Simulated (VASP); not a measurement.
# SrCl2 in VASP: how settings move the PBE single point, part 2 of 2

VASP 6.6.1, plane waves, PAW; reference level PBE. The steps go on from the part before.

## (6) Variant 4

The input, INCAR:

```
ENCUT = 520.000000
EDIFF = 1.00e-07
GGA = PE
PREC = Accurate
IBRION = -1
ISIF = 2
NBANDS = 19
NSW = 0
LASPH = .TRUE.
LCHARG = .FALSE.
LWAVE = .FALSE.
LREAL = .FALSE.
NELM = 73
ISMEAR = 1
SIGMA = 3.0
```

The input, KPOINTS:

```
KPOINTS created by Atomic Simulation Environment
0
Gamma
6 6 6
0 0 0
```

The input, POSCAR:

```
Sr Cl
 1.0000000000000000
     0.0000000000000000    3.4452523140000002    3.5239509709000001
     3.4452523140000002    0.0000000000000000    3.5239509709000001
     3.4452523140000002    3.4452523140000002    0.0000000000000000
 Sr  Cl
   1   2
Cartesian
  0.0000000000000000  0.0000000000000000  0.0000000000000000
  1.7226261570000001  1.7226261570000001  1.7619754854500000
  5.1678784709999999  5.1678784709999999  5.2859264563500012
```

Launch:

```bash
$ mpirun -np 1 vasp_std
```

Printed to the terminal (iteration lines stand in OSZICAR):

```text
POSCAR found type information on POSCAR SrCl
 POSCAR found :  2 types and       3 ions
 LDA part: xc-table for (Slater+PW92), standard interpolation
 POSCAR, INCAR and KPOINTS ok, starting setup
 FFT: planning ... GRIDC
 FFT: planning ... GRID_SOFT
 FFT: planning ... GRID
 WAVECAR not read
 entering main loop
```

OSZICAR:

```text
N       E                     dE             d eps       ncg     rms          rms(c)
DAV:   1     0.139207850152E+03    0.13921E+03   -0.11561E+04  1140   0.114E+03
DAV:   2    -0.323446989151E+01   -0.14244E+03   -0.13794E+03  1513   0.220E+02
DAV:   3    -0.118379652990E+02   -0.86035E+01   -0.85590E+01  1497   0.543E+01
DAV:   4    -0.120932112530E+02   -0.25525E+00   -0.25531E+00  1904   0.818E+00
DAV:   5    -0.120964221227E+02   -0.32109E-02   -0.32431E-02  1578   0.805E-01    0.134E+01
DAV:   6    -0.117633134050E+02    0.33311E+00   -0.63486E-01  1345   0.450E+00    0.872E+00
DAV:   7    -0.117561820236E+02    0.71314E-02   -0.55246E-01  1548   0.438E+00    0.221E+00
DAV:   8    -0.117653201204E+02   -0.91381E-02   -0.73959E-02  1328   0.152E+00    0.523E-01
DAV:   9    -0.117662232330E+02   -0.90311E-03   -0.17464E-03  1472   0.278E-01    0.178E-01
DAV:  10    -0.117670118184E+02   -0.78859E-03   -0.36416E-04  1252   0.141E-01    0.347E-02
DAV:  11    -0.117671043211E+02   -0.92503E-04   -0.33185E-05  1513   0.496E-02    0.261E-02
DAV:  12    -0.117671153867E+02   -0.11066E-04   -0.66213E-06  1226   0.265E-02    0.797E-03
DAV:  13    -0.117671149213E+02    0.46549E-06    0.71629E-06  1709   0.516E-03    0.214E-03
DAV:  14    -0.117671141882E+02    0.73306E-06    0.61249E-06  1163   0.236E-03    0.115E-03
DAV:  15    -0.117671136289E+02    0.55930E-06    0.54715E-06   783   0.699E-04    0.246E-04
DAV:  16    -0.117671132207E+02    0.40820E-06    0.44042E-06   689   0.349E-04    0.576E-05
DAV:  17    -0.117671128542E+02    0.36647E-06    0.36294E-06   675   0.134E-04    0.678E-05
DAV:  18    -0.117671125460E+02    0.30819E-06    0.30661E-06   663   0.707E-05    0.126E-04
DAV:  19    -0.117671123206E+02    0.22546E-06    0.22567E-06   660   0.480E-05    0.138E-04
DAV:  20    -0.117671121600E+02    0.16057E-06    0.16008E-06   651   0.355E-05    0.282E-04
DAV:  21    -0.117671120448E+02    0.11515E-06    0.11484E-06   639   0.145E-05    0.317E-04
DAV:  22    -0.117671119675E+02    0.77312E-07    0.77231E-07   642   0.161E-05
   1 F= -.11767112E+02 E0= -.12671077E+02  d E =0.271189E+01
```

Parts of OUTCAR:

```text
k-points           NKPTS =     30   k-points in BZ     NKDIM =     30   number of bands    NBANDS=     19

   NELECT =      24.0000    total number of electrons

   dimension x,y,z NGX =    40 NGY =   40 NGZ =   36
   dimension x,y,z NGXF=    80 NGYF=   80 NGZF=   72

  energy-cutoff  :      520.00
  volume of cell :       83.66
      direct lattice vectors                 reciprocal lattice vectors
     0.000000000  3.445252314  3.523950971    -0.145127252  0.145127252  0.141886197
     3.445252314  0.000000000  3.523950971     0.145127252 -0.145127252  0.141886197
     3.445252314  3.445252314  0.000000000     0.145127252  0.145127252 -0.141886197

 k-points in reciprocal lattice and weights: KPOINTS created by Atomic Simulation Env
   0.00000000  0.00000000  0.00000000       0.005
   0.16666667 -0.00000000  0.00000000       0.037
   0.33333333 -0.00000000  0.00000000       0.037
   0.50000000  0.00000000  0.00000000       0.019
   0.16666667  0.16666667  0.00000000       0.009
   0.33333333  0.16666667  0.00000000       0.037
   0.50000000  0.16666667  0.00000000       0.037
  -0.33333333  0.16666667  0.00000000       0.037
[... 22 more k-points ...]

 E-fermi :   2.2545

 k-point     1 :       0.0000    0.0000    0.0000
  band No.  band energies     occupation
      1     -32.8514      2.00000
      2     -14.8234      2.00000
      3     -14.8234      2.00000
      4     -14.8160      2.00000
      5     -12.9681      2.00000
      6     -12.0725      2.00000
      7      -1.8547      2.06564
      8      -1.8547      2.06564
      9      -1.7852      2.06706
     10      -0.0830      1.96906
     11       0.0885      1.93466
     12       0.0885      1.93466
     13       5.6693     -0.06833
     14       6.2419     -0.06801
     15       6.3670     -0.06557
     16       9.2799     -0.00456
     17       9.3789     -0.00398
     18       9.3789     -0.00398
     19       9.5371     -0.00318

 k-point     2 :       0.1667   -0.0000    0.0000
  band No.  band energies     occupation
      1     -32.8506      2.00000
      2     -14.9006      2.00000
      3     -14.8267      2.00000
      4     -14.8221      2.00000
      5     -12.8220      2.00000
      6     -12.1336      2.00000
      7      -1.7452      2.06780
      8      -1.7185      2.06826
      9      -1.6262      2.06959
     10      -0.3244      2.00754
     11      -0.1421      1.97952
     12      -0.0761      1.96779
     13       6.2366     -0.06811
     14       6.5038     -0.06231
     15       6.5666     -0.06066
     16       8.2724     -0.01568
     17       8.9861     -0.00673
     18       8.9935     -0.00667
     19      10.1067     -0.00135

[... the tables of k-points 3 to 30 left out ...]

  Total        0.0947683      0.0947683     -0.4812850      0.0000000     -0.0000000      0.0000000
  in kB        1.8149798      1.8149798     -9.2174546      0.0000000     -0.0000000      0.0000000
  external PRESSURE =      -1.8624983 kB  Pullay stress =       0.0000000 kB

 POSITION                                       TOTAL-FORCE (eV/Angst)
 -----------------------------------------------------------------------------------
      0.00000      0.00000      0.00000        -0.000000     -0.000000      0.000000
      1.72263      1.72263      1.76198         0.000000      0.000000      0.000000
      5.16788      5.16788      5.28593        -0.000000     -0.000000     -0.000000
 -----------------------------------------------------------------------------------
    total drift:                               -0.000000     -0.000000      0.000000

  FREE ENERGIE OF THE ION-ELECTRON SYSTEM (eV)
  ---------------------------------------------------
  free  energy   TOTEN  =       -11.7671119675 eV

  energy  without entropy=      -14.4790058883  energy(sigma->0) =      -12.67107661
```

It took 69 s on 1 MPI rank of Intel Xeon Platinum 8488C, shared host; peak memory 0.24 GiB.

Changed: ISMEAR = 1, SIGMA = 3. The run ends normally. Against the reference the energy moves by +31.9 meV/atom; the pressure goes from 1.7 to -0.2 GPa, the gap on the mesh goes from 5.33 to 5.24 eV.

The result is off the reference.

Remedy: use a small SIGMA, or tetrahedra for a static run.

## (7) All runs together

The summary covers parts 1 to 2.

| run | changed | ending | energy change (meV/atom) | pressure (GPa) | gap on the mesh (eV; negative: overlap) | electronic steps | time | usable |
| --- | --- | --- | --- | --- | --- | --- | --- | --- |
| ref. | – | converged | 0 | 1.7 | 5.33 | 14 | 55 s | yes |
| 1 | ISMEAR = -4, SIGMA = 0.3 | converged | 0.0 | 1.7 | 5.33 | 14 | 52 s | yes |
| 2 | AMIX = 0.05, NELM = 90 | converged | 0.0 | 1.6 | 5.33 | 17 | 59 s | yes |
| 3 | NBANDS = 36, NELM = 89 | converged | 0.0 | 1.7 | 5.33 | 15 | 89 s | yes |
| 4 | ISMEAR = 1, SIGMA = 3 | converged | 31.9 | -0.2 | 5.24 | 22 | 69 s | no |

Of 4 altered inputs, 1 ended normally on a faulty or unsound input, 3 gave usable results.
